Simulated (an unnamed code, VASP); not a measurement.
# Cross-check of HfTeS between VASP and the unnamed code

Wanted: the spread between two codes on one cell, functional and k mesh. The cell is taken from a series of runs on this material, whose earlier steps may have relaxed, scaled, displaced or heated it; both programs get it as it stands.

Calculated with the unnamed code; plane waves, with VASP 6.6.1 beside it; PBEsol.

### Step 1. Starting point

The cell holds 3 atoms: 1 Hf, 1 S and 1 Te. Its edges and angles: a = 3.660 Å, b = 3.660 Å, c = 30.000 Å, α = 90.0°, β = 90.0°, γ = 120.0°. Vacuum lies along c.

Structure file:

```xyz
3
Lattice="3.6597 0.0000 0.0000 -1.8299 3.1694 0.0000 0.0000 0.0000 30.0000" Properties=species:S:1:pos:R:3
Hf    0.0000    0.0000   10.1655
S     0.0000    2.1129   11.5066
Te    1.8299    1.0565    8.2279
```

### Step 2. VASP: zone-centre phonons, PBEsol

Second derivatives magnify differences that forces hide, and they need a tight electronic threshold.

Lines of VASP's logs that name or quote its potential files are left out.

Input file INCAR:

```
SYSTEM = HfTeS
PREC = Accurate
ENCUT = 500
EDIFF = 1E-08
NELM = 120
ISMEAR = 1
SIGMA = 0.2
LREAL = .FALSE.
ALGO = Normal
GGA = PS
NBANDS = 17
LASPH = .TRUE.
LORBIT = 11
LWAVE = .FALSE.
LCHARG = .FALSE.
ISIF = 2
IBRION = 8
GGA_COMPAT = .FALSE.
NELMDL = -8
KPAR = 2
```

Input file POSCAR:

```
HfTeS
1.0
    3.6597096532      0.0000000000      0.0000000000
   -1.8298548266      3.1694015302      0.0000000000
    0.0000000000      0.0000000000     30.0000000000
Hf S Te
1 1 1
Direct
    0.0000000000      0.0000000000      0.3388495127
    0.3333333333      0.6666666667      0.3835537213
    0.6666666667      0.3333333333      0.2742634326
```

Input file KPOINTS:

```
Automatic mesh
0
Gamma
15 15 1
0 0 0
```

The projector-augmented-wave data sets are Hf_pv, S and Te (PBE family, release 64).

On the command line:

```
mpirun -np 2 vasp_std
```

Numbers of over 12 decimals in the logs are rounded to 6 here.

The program printed:

```text
[banner, memory and clock lines left out]
running    2 mpi-ranks, on    1 nodes
 distrk:  each k-point on    1 cores,    2 groups
 distr:  one band on    1 cores,    1 groups

 POSCAR found type information on POSCAR HfS Te
 POSCAR found :  3 types and       3 ions
|                                                                             |
|               ----> ADVICE to this user running VASP <----                  |
|                                                                             |
|     You enforced a specific xc type in the INCAR file but a different       |
|     [... a line on the potential file left out ...]
|     I HOPE YOU KNOW WHAT YOU ARE DOING!                                     |
|                                                                             |

 LDA part: xc-table for (Slater+PW92), standard interpolation
 POSCAR, INCAR and KPOINTS ok, starting setup
 FFT: planning ... GRIDC
 FFT: planning ... GRID_SOFT
 FFT: planning ... GRID
 WAVECAR not read
 entering main loop
       N       E                     dE             d eps       ncg     rms          rms(c)
DAV:   1     0.103985930714E+03    0.10399E+03   -0.88571E+03  1142   0.880E+02
DAV:   2    -0.105525845032E+02   -0.11454E+03   -0.11178E+03  1228   0.161E+02
DAV:   3    -0.228130504168E+02   -0.12260E+02   -0.12197E+02  1319   0.525E+01
DAV:   4    -0.230686480956E+02   -0.25560E+00   -0.25515E+00  1450   0.897E+00
DAV:   5    -0.230720511236E+02   -0.34030E-02   -0.33918E-02  1435   0.904E-01
DAV:   6    -0.230721016087E+02   -0.50485E-04   -0.50482E-04  1476   0.923E-02
DAV:   7    -0.230721024773E+02   -0.86863E-06   -0.86810E-06  1435   0.109E-02
DAV:   8    -0.230721024944E+02   -0.17123E-07   -0.17104E-07  1484   0.137E-03    0.501E+01
DAV:   9    -0.220546160751E+02    0.10175E+01   -0.30740E+00  1101   0.818E+00    0.346E+01
DAV:  10    -0.220260651211E+02    0.28551E-01   -0.22230E+00  1225   0.736E+00    0.821E+00
DAV:  11    -0.219221182004E+02    0.10395E+00   -0.78964E-01  1172   0.419E+00    0.196E+00
DAV:  12    -0.219176794308E+02    0.44388E-02   -0.62560E-02  1130   0.124E+00    0.112E+00
DAV:  13    -0.219167080588E+02    0.97137E-03   -0.67826E-03  1269   0.446E-01    0.229E-01
DAV:  14    -0.219165945974E+02    0.11346E-03   -0.46861E-04  1314   0.115E-01    0.140E-01
[...]
DAV:  25    -0.219173888833E+02   -0.85137E-05   -0.33286E-07  1103   0.138E-03    0.117E-03
DAV:  26    -0.219173911089E+02   -0.22256E-05   -0.30524E-08  1183   0.523E-04    0.772E-04
DAV:  27    -0.219173924722E+02   -0.13632E-05   -0.11514E-08   995   0.342E-04    0.119E-04
DAV:  28    -0.219173930734E+02   -0.60121E-06   -0.68286E-09   990   0.234E-04    0.326E-04
DAV:  29    -0.219173932854E+02   -0.21202E-06   -0.89845E-10  1056   0.114E-04    0.125E-04
DAV:  30    -0.219173933547E+02   -0.69275E-07    0.19060E-11   966   0.618E-05    0.374E-05
DAV:  31    -0.219173933804E+02   -0.25772E-07    0.26086E-10   898   0.343E-05    0.326E-05
DAV:  32    -0.219173933902E+02   -0.97514E-08    0.29688E-10   808   0.218E-05
   1 F= -.21917393E+02 E0= -.21918091E+02  d E =0.209186E-02
 Linear response reoptimize wavefunctions to high precision
DAV:   1    -0.219173933934E+02   -0.32283E-08    0.30575E-10   964   0.144E-05
DAV:   2    -0.219173933934E+02    0.90949E-11    0.33940E-10   843   0.471E-06
 Linear response DOF=           6
 Linear response progress:
  Degree of freedom:   1/  6
       N       E                     dE             d eps       ncg     rms          rms(c)
RMM:   1    -0.215643456831E+00   -0.21564E+00    0.43075E+00  4101   0.129E+01
RMM:   2    -0.220863673530E+00   -0.52202E-02   -0.40979E-02  5843   0.130E+00    0.578E-01
RMM:   3    -0.220510311484E+00    0.35336E-03   -0.19914E-03  8243   0.214E-01    0.241E-01
RMM:   4    -0.220155687977E+00    0.35462E-03   -0.19722E-04  8226   0.759E-02    0.157E-01
RMM:   5    -0.219818857136E+00    0.33683E-03   -0.42440E-05  8358   0.417E-02    0.128E-02
RMM:   6    -0.219797557083E+00    0.21300E-04   -0.26680E-06  8736   0.114E-02    0.683E-03
RMM:   7    -0.219797789137E+00   -0.23205E-06   -0.11020E-06  8765   0.444E-03    0.458E-03
RMM:   8    -0.219796048517E+00    0.17406E-05   -0.30877E-08  9234   0.143E-03    0.188E-03
RMM:   9    -0.219795479112E+00    0.56940E-06    0.15026E-07  9543   0.559E-04    0.252E-04
RMM:  10    -0.219795465039E+00    0.14074E-07   -0.23203E-07  9499   0.235E-04    0.876E-05
RMM:  11    -0.219795452539E+00    0.12499E-07    0.80509E-08  9428   0.116E-04    0.809E-05
RMM:  12    -0.219795489963E+00   -0.37424E-07   -0.45373E-08  9262   0.677E-05    0.355E-05
RMM:  13    -0.219795478154E+00    0.11809E-07    0.48798E-08  9208   0.432E-05    0.150E-05
RMM:  14    -0.219795482233E+00   -0.40794E-08   -0.52350E-09  8834   0.279E-05    0.977E-06
 first order change of Fermi-energy  -0.36797E-03
 force on displaced ion       1 direction 1 :  -5.504   0.000  -0.000
 Linear response progress:
  Degree of freedom:   2/  6
       N       E                     dE             d eps       ncg     rms          rms(c)
RMM:   1    -0.269036678941E+00   -0.26904E+00    0.46617E+00   977   0.133E+01
RMM:   2    -0.274657467876E+00   -0.56208E-02   -0.46131E-02  1409   0.133E+00    0.583E-01
RMM:   3    -0.274003161434E+00    0.65431E-03   -0.31633E-03  1899   0.262E-01    0.291E-01
[...]
RMM:   1    -0.103206800808E+00   -0.10321E+00    0.43724E-02  9604   0.187E+00
RMM:   2    -0.103195842784E+00    0.10958E-04   -0.37564E-03  6475   0.346E-01    0.523E-01
RMM:   3    -0.103527107489E+00   -0.33126E-03   -0.48241E-04  6717   0.108E-01    0.309E-01
RMM:   4    -0.104136238768E+00   -0.60913E-03   -0.36165E-04  6609   0.881E-02    0.246E-02
RMM:   5    -0.103962387217E+00    0.17385E-03   -0.26041E-05  6798   0.263E-02    0.134E-02
RMM:   6    -0.103935709744E+00    0.26677E-04   -0.24806E-06  7301   0.858E-03    0.531E-03
RMM:   7    -0.103967740834E+00   -0.32031E-04   -0.17092E-06  6570   0.473E-03    0.215E-03
RMM:   8    -0.103958352888E+00    0.93879E-05   -0.21692E-09  6960   0.138E-03    0.132E-03
RMM:   9    -0.103957764435E+00    0.58845E-06    0.46077E-08  7357   0.445E-04    0.522E-04
RMM:  10    -0.103955240197E+00    0.25242E-05    0.20007E-08  6516   0.399E-04    0.172E-04
RMM:  11    -0.103955130647E+00    0.10955E-06   -0.15245E-08  7253   0.115E-04    0.362E-05
RMM:  12    -0.103955215056E+00   -0.84409E-07   -0.15733E-08  7656   0.399E-05    0.193E-05
RMM:  13    -0.103955354720E+00   -0.13966E-06   -0.17077E-08  6984   0.278E-05    0.120E-05
RMM:  14    -0.103955284366E+00    0.70355E-07    0.41969E-10  6877   0.161E-05    0.292E-06
RMM:  15    -0.103955281118E+00    0.32480E-08   -0.15116E-08  7397   0.104E-05    0.204E-06
 first order change of Fermi-energy   0.15400E-03
 force on displaced ion       2 direction 1 :  -5.854   0.001   0.002
 Linear response progress:
  Degree of freedom:   4/  6
       N       E                     dE             d eps       ncg     rms          rms(c)
RMM:   1    -0.142847133371E+00   -0.14285E+00    0.42777E-02  2280   0.181E+00
RMM:   2    -0.141930330097E+00    0.91680E-03   -0.31436E-03  1571   0.314E-01    0.538E-01
RMM:   3    -0.141869284521E+00    0.61046E-04   -0.68713E-04  1651   0.113E-01    0.297E-01
RMM:   4    -0.141989477932E+00   -0.12019E-03   -0.16410E-04  1694   0.519E-02    0.434E-02
RMM:   5    -0.141947909915E+00    0.41568E-04   -0.10051E-05  1670   0.151E-02    0.201E-02
RMM:   6    -0.141911624197E+00    0.36286E-04   -0.25107E-06  1600   0.703E-03    0.697E-03
RMM:   7    -0.141909073727E+00    0.25505E-05   -0.42638E-07  1638   0.295E-03    0.168E-03
RMM:   8    -0.141917608662E+00   -0.85349E-05   -0.18127E-07  1607   0.154E-03    0.159E-03
RMM:   9    -0.141915906135E+00    0.17025E-05   -0.34305E-08  1671   0.846E-04    0.682E-04
RMM:  10    -0.141914031136E+00    0.18750E-05    0.41225E-08  1610   0.302E-04    0.154E-04
RMM:  11    -0.141912212780E+00    0.18184E-05   -0.59066E-08  1731   0.510E-04    0.874E-05
RMM:  12    -0.141912263965E+00   -0.51186E-07   -0.55827E-08  1711   0.158E-04    0.129E-04
RMM:  13    -0.141911568629E+00    0.69534E-06   -0.68408E-08  1780   0.272E-04    0.311E-05
RMM:  14    -0.141911467101E+00    0.10153E-06   -0.35948E-08  1741   0.722E-05    0.582E-05
RMM:  15    -0.141911565093E+00   -0.97991E-07    0.11032E-08  1835   0.120E-04    0.142E-05
RMM:  16    -0.141911571850E+00   -0.67571E-08    0.12135E-08  1701   0.363E-05    0.107E-05
 first order change of Fermi-energy  -0.13796E+01
 force on displaced ion       2 direction 3 :  -0.000   0.000  -9.582
 Linear response progress:
  Degree of freedom:   5/  6
       N       E                     dE             d eps       ncg     rms          rms(c)
RMM:   1    -0.397745397353E-01   -0.39775E-01    0.24590E-02  9380   0.883E-01
RMM:   2    -0.405952435376E-01   -0.82070E-03   -0.15740E-03  7170   0.191E-01    0.228E-01
RMM:   3    -0.406842635333E-01   -0.89020E-04   -0.15845E-04  6896   0.637E-02    0.141E-01
RMM:   4    -0.408673004946E-01   -0.18304E-03   -0.62575E-05  6625   0.418E-02    0.977E-03
RMM:   5    -0.408429662737E-01    0.24334E-04   -0.37939E-06  7101   0.104E-02    0.592E-03
RMM:   6    -0.408309189647E-01    0.12047E-04   -0.69408E-07  7017   0.434E-03    0.169E-03
RMM:   7    -0.408322470261E-01   -0.13281E-05   -0.68327E-08  7219   0.132E-03    0.125E-03
RMM:   8    -0.408307001155E-01    0.15469E-05   -0.13574E-08  7046   0.513E-04    0.430E-04
RMM:   9    -0.408309054167E-01   -0.20530E-06   -0.10604E-08  7441   0.170E-04    0.243E-04
RMM:  10    -0.408309587652E-01   -0.53349E-07    0.21037E-09  7331   0.679E-05    0.104E-04
RMM:  11    -0.408309386971E-01    0.20068E-07    0.49429E-09  7489   0.245E-05    0.165E-05
RMM:  12    -0.408309197515E-01    0.18946E-07    0.31412E-09  7451   0.129E-05    0.112E-05
RMM:  13    -0.408309105412E-01    0.92103E-08   -0.35260E-09  6824   0.847E-06    0.985E-07
 first order change of Fermi-energy   0.19302E-03
 force on displaced ion       3 direction 1 :  -2.694  -0.000  -0.001
 Linear response progress:
  Degree of freedom:   6/  6
       N       E                     dE             d eps       ncg     rms          rms(c)
RMM:   1    -0.825876540118E-01   -0.82588E-01    0.57008E-02  2195   0.977E-01
RMM:   2    -0.830339426608E-01   -0.44629E-03   -0.23688E-03  1731   0.238E-01    0.559E-01
RMM:   3    -0.829634920754E-01    0.70451E-04   -0.27265E-04  1591   0.835E-02    0.324E-01
RMM:   4    -0.830729754153E-01   -0.10948E-03   -0.11298E-04  1565   0.464E-02    0.557E-02
RMM:   5    -0.830355051972E-01    0.37470E-04   -0.23121E-05  1536   0.216E-02    0.140E-02
RMM:   6    -0.830309955757E-01    0.45096E-05   -0.14752E-06  1622   0.646E-03    0.870E-03
RMM:   7    -0.830232737607E-01    0.77218E-05   -0.64346E-07  1694   0.349E-03    0.241E-03
RMM:   8    -0.830273357878E-01   -0.40620E-05   -0.45389E-08  1628   0.128E-03    0.177E-03
RMM:   9    -0.830288173041E-01   -0.14815E-05   -0.49261E-09  1733   0.481E-04    0.104E-03
RMM:  10    -0.830296334875E-01   -0.81618E-06   -0.14023E-08  1647   0.316E-04    0.335E-04
RMM:  11    -0.830310307736E-01   -0.13973E-05   -0.14313E-08  1645   0.233E-04    0.125E-04
RMM:  12    -0.830318347348E-01   -0.80396E-06   -0.10493E-09  1771   0.230E-04    0.164E-04
RMM:  13    -0.830325698825E-01   -0.73515E-06   -0.13061E-08  1770   0.222E-04    0.377E-05
RMM:  14    -0.830326998322E-01   -0.12995E-06   -0.52052E-08  1813   0.917E-05    0.274E-05
RMM:  15    -0.830327549863E-01   -0.55154E-07    0.19794E-09  1809   0.547E-05    0.119E-05
RMM:  16    -0.830326992560E-01    0.55730E-07    0.24506E-08  1833   0.619E-05    0.234E-05
RMM:  17    -0.830327006606E-01   -0.14046E-08    0.13860E-08  1688   0.241E-05    0.577E-06
 first order change of Fermi-energy  -0.84919E+00
 force on displaced ion       3 direction 3 :   0.000   0.000  -9.685
 Linear response finished
```

Hardware: 2 MPI ranks of Intel Xeon 6975P-C (Granite Rapids), shared host.

OUTCAR, selected parts (step 2):

```text
ion  position               nearest neighbor table
   1  0.000  0.000  0.339-   2 2.50   2 2.50   2 2.50   3 2.87   3 2.87   3 2.87
   2  0.333  0.667  0.384-   1 2.50   1 2.50   1 2.50
   3  0.667  0.333  0.274-   1 2.87   1 2.87   1 2.87

  LATTYP: Found a hexagonal cell.
 ALAT       =     3.6597096532
 C/A-ratio  =     8.1973716067

 Subroutine GETGRP returns: Found  6 space group operations
 (whereof  6 operations were pure point group operations)

The static configuration has the point symmetry C_3v.

 Found     27 irreducible k-points:

   k-points           NKPTS =     27   k-points in BZ     NKDIM =     27   number of bands    NBANDS=     17

   dimension x,y,z NGX =    28 NGY =   28 NGZ =  224
   dimension x,y,z NGXF=    56 NGYF=   56 NGZF=  448

   ENCUT  =  500.0 eV  36.75 Ry    6.06 a.u.   6.67  6.67 54.70*2*pi/ulx,y,z

   NELECT =      22.0000    total number of electrons

 k-points in reciprocal lattice and weights: Automatic mesh
   0.00000000  0.00000000  0.00000000       0.004
   0.06666667 -0.00000000  0.00000000       0.027
   0.13333333 -0.00000000  0.00000000       0.027
   0.20000000  0.00000000  0.00000000       0.027
   0.26666667 -0.00000000  0.00000000       0.027
   0.33333333 -0.00000000  0.00000000       0.027
   0.40000000 -0.00000000  0.00000000       0.027
   0.46666667 -0.00000000  0.00000000       0.027
   0.06666667  0.06666667  0.00000000       0.027
[...]
0.33333333  0.26666667  0.00000000       0.053
   0.33333333  0.33333333  0.00000000       0.009

 average (electrostatic) potential at core
       1 -45.3836       2 -94.4043       3 -96.3868

  Total        0.9631965      0.9631965     -0.0769285     -0.0000000      0.0000000      0.0000000
  in kB        4.4348644      4.4348644     -0.3542032     -0.0000000      0.0000000      0.0000000
  external PRESSURE =       2.8385085 kB  Pullay stress =       0.0000000 kB

  energy-cutoff  :      500.00
  volume of cell :      347.97
      direct lattice vectors                 reciprocal lattice vectors
     3.659709653  0.000000000  0.000000000     0.273245720  0.157758490  0.000000000
    -1.829854827  3.169401530  0.000000000     0.000000000  0.315516980  0.000000000
     0.000000000  0.000000000 30.000000000     0.000000000  0.000000000  0.033333333

 POSITION                                       TOTAL-FORCE (eV/Angst)
 -----------------------------------------------------------------------------------
      0.00000      0.00000     10.16549        -0.000000      0.000000      0.026823
     -0.00000      2.11293     11.50661         0.000000     -0.000000     -0.034701
      1.82985      1.05647      8.22790        -0.000000      0.000000      0.007879
 -----------------------------------------------------------------------------------
    total drift:                                0.000000     -0.000000      0.000030

 Eigenvectors and eigenvalues of the dynamical matrix
 ----------------------------------------------------

   1 f  =    9.248567 THz    58.110458 2PiTHz  308.498975 cm-1    38.248981 meV
             X         Y         Z           dx          dy          dz
      0.000000  0.000000 10.165485    -0.000000   -0.000000   -0.415015
     -0.000000  2.112934 11.506612    -0.000000    0.000000    0.909141
      1.829855  1.056467  8.227903     0.000000   -0.000000    0.035000

   2 f  =    7.060091 THz    44.359860 2PiTHz  235.499286 cm-1    29.198177 meV
             X         Y         Z           dx          dy          dz
      0.000000  0.000000 10.165485    -0.000001    0.307876    0.000000
     -0.000000  2.112934 11.506612     0.000004   -0.945132    0.000000
      1.829855  1.056467  8.227903    -0.000000    0.109262    0.000000

   3 f  =    7.060091 THz    44.359860 2PiTHz  235.499286 cm-1    29.198177 meV
             X         Y         Z           dx          dy          dz
      0.000000  0.000000 10.165485     0.307876    0.000001    0.000000
     -0.000000  2.112934 11.506612    -0.945132   -0.000004   -0.000000
      1.829855  1.056467  8.227903     0.109262    0.000000    0.000000

   4 f  =    5.447741 THz    34.229163 2PiTHz  181.717063 cm-1    22.530034 meV
             X         Y         Z           dx          dy          dz
      0.000000  0.000000 10.165485    -0.000000   -0.000000    0.547628
     -0.000000  2.112934 11.506612    -0.000000   -0.000000    0.280338
      1.829855  1.056467  8.227903     0.000000    0.000000   -0.788362

   5 f  =    2.732522 THz    17.168940 2PiTHz   91.147112 cm-1    11.300797 meV
             X         Y         Z           dx          dy          dz
      0.000000  0.000000 10.165485     0.000003   -0.613635    0.000000
     -0.000000  2.112934 11.506612     0.000001   -0.109492    0.000000
      1.829855  1.056467  8.227903    -0.000004    0.781961    0.000000

   6 f  =    2.732522 THz    17.168940 2PiTHz   91.147112 cm-1    11.300797 meV
             X         Y         Z           dx          dy          dz
      0.000000  0.000000 10.165485    -0.613635   -0.000003    0.000000
     -0.000000  2.112934 11.506612    -0.109492   -0.000001   -0.000000
      1.829855  1.056467  8.227903     0.781961    0.000004    0.000000

   7 f/i=    0.000714 THz     0.004488 2PiTHz    0.023828 cm-1     0.002954 meV
             X         Y         Z           dx          dy          dz
      0.000000  0.000000 10.165485    -0.000000   -0.000000   -0.726544
     -0.000000  2.112934 11.506612    -0.000000   -0.000000   -0.308016
      1.829855  1.056467  8.227903    -0.000000   -0.000000   -0.614215

   8 f/i=    0.002810 THz     0.017655 2PiTHz    0.093729 cm-1     0.011621 meV
             X         Y         Z           dx          dy          dz
      0.000000  0.000000 10.165485     0.363790    0.629540   -0.000000
     -0.000000  2.112934 11.506612     0.154000    0.266498   -0.000000
      1.829855  1.056467  8.227903     0.307044    0.531341   -0.000000

   9 f/i=    0.002810 THz     0.017655 2PiTHz    0.093729 cm-1     0.011621 meV
             X         Y         Z           dx          dy          dz
      0.000000  0.000000 10.165485    -0.629540    0.363790   -0.000000
     -0.000000  2.112934 11.506612    -0.266498    0.154000   -0.000000
      1.829855  1.056467  8.227903    -0.531341    0.307044   -0.000000

 ELASTIC MODULI CONTR FROM IONIC RELAXATION (kBar)
 Direction    XX          YY          ZZ          XY          YZ          ZX
 --------------------------------------------------------------------------------
 XX        -109.3844    -60.0225   -147.8240     -0.0000     53.9758      0.0000
 YY         -60.0225   -109.3844   -147.8240     -0.0000    -53.9758      0.0000
 ZZ        -147.8240   -147.8240   -271.2797     -0.0000      0.0000      0.0000
 XY          -0.0000     -0.0000     -0.0000    -24.6810     -0.0000     50.2228
 YZ          53.9758    -53.9758      0.0000     -0.0000   -133.6308      0.0000
 ZX           0.0000      0.0000      0.0000     50.2228      0.0000   -110.0426
 --------------------------------------------------------------------------------
```

Harder data sets than Hf_pv exist (the GW ones), and pressures, volumes and forces can shift noticeably with them.

(Part 1 of 2 ends here.)

[Lines on the potential files, build, host, timing and source positions are cut from VASP's logs without a mark.]

[Logs are printed without paths, hosts, clocks, repeated set-up lines and the standing remarks that a program may print on its own settings, such as how far it seeks lower states.]

[Hosts, paths, dates, database ids (printed as entryN), source tags and the programs' standing remarks are cut or masked in the printed files.]

[VASP runs that did not converge can be left out without a line of their own.]
